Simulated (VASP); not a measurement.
Input:

```xyz
2
Lattice="0.0000 2.1050 2.1050 2.1050 0.0000 2.1050 2.1050 2.1050 0.0000" Properties=species:S:1:pos:R:3 pbc="T T T"
Mg     0.0000     0.0000     0.0000
O      2.1050     2.1050     2.1050
```

Computed with RPA correlation on PBE orbitals, VASP's PBE PAW potentials (set 64) (plane waves; VASP). Run with PREC = Normal, 500 eV cut-off, 4×4×4 Γ-centred mesh, Gaussian smearing of 0.010 eV, potentials Mg_sv_GW O_GW_new.

The mesh is coarse, so the correlation energy is not converged in k-points.

Question: The job: MgO (rock salt), 2 atoms, RPA@PBE, RPA step (483 bands), 500 eV, 4×4×4 Γ-centred mesh. Roughly how much core time does it take on a busy server core?

Answer: About 7 core-minutes (one run on a shared machine, a rough figure). It had 8 irreducible k-points, 483 bands, up to 483 plane waves and 0 electronic steps.

The compound is MgO in the rock salt structure. The cell was not relaxed at this level. The k-mesh is coarse (spacing up to 0.65 per Å, 2π included), so the numbers may not be converged in it.
